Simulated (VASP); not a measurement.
A convergence study with VASP on MnSi (space group no. 198 when undisturbed): a few settings are varied, all else stays as given below, so the limit is that of these other settings. One atom is moved off its site, so that forces are finite.

```xyz
8
Lattice="4.5463 0.0000 0.0000 0.0000 4.5463 0.0000 0.0000 0.0000 4.5463" Properties=species:S:1:pos:R:3 pbc="T T T"
Mn     3.9235     2.8960     1.6503
Mn     1.6503     3.9235     2.8960
Mn     0.6517     0.6517     0.6517
Mn     2.8960     1.6503     3.9235
Si     0.7047     1.5685     2.9778
Si     2.9778     0.7047     1.5685
Si     3.8416     3.8416     3.8416
Si     1.5685     2.9778     0.7047
```
Starting moments (μB, in the order of the record's atoms Mn Mn Mn Mn Si Si Si Si): 1.0 1.0 1.0 1.0 0.0 0.0 0.0 0.0.

All values below come from PBE GGA, VASP's PBE PAW potentials (set 64) (plane waves; VASP). The last row used: 300 eV cut-off, 11×11×11 Γ-centred mesh, tetrahedra with Blöchl corrections, potentials Mn_pv Si.

The moments were started parallel, and other spin orders were not tried in this run.

| setting | E (eV/atom) | pressure (GPa) | largest force (eV/Å) | irreducible k-points |
|---|---|---|---|---|
| 3×3×3 mesh | -7.6662 | -4.64 | 0.662 | 6 |
| 4×4×4 mesh | -7.6712 | -4.73 | 0.781 | 14 |
| 5×5×5 mesh | -7.6714 | -4.76 | 0.770 | 23 |
| 6×6×6 mesh | [?] | -4.73 | [?] | 40 |
| 7×7×7 mesh | -7.6706 | -4.76 | 0.793 | 60 |
| 9×9×9 mesh | -7.6706 | [?] | [?] | 125 |
| 11×11×11 mesh | -7.6707 | -4.76 | 0.794 | 226 |

**Question.** Some entries are withheld; supply them.

**Answer.** 
- 6×6×6 mesh, E (eV/atom): -7.6701
- 6×6×6 mesh, largest force (eV/Å): 0.762
- 9×9×9 mesh, pressure (GPa): -4.75
- 9×9×9 mesh, largest force (eV/Å): 0.791

Left out are rungs that failed or repeat a setting and relaxations that didn't move; long series are thinned to 24 rows.

The structure is a typed MnSi crystal (space group no. 198). The cell was not relaxed at this level, it is distorted from the ideal structure.
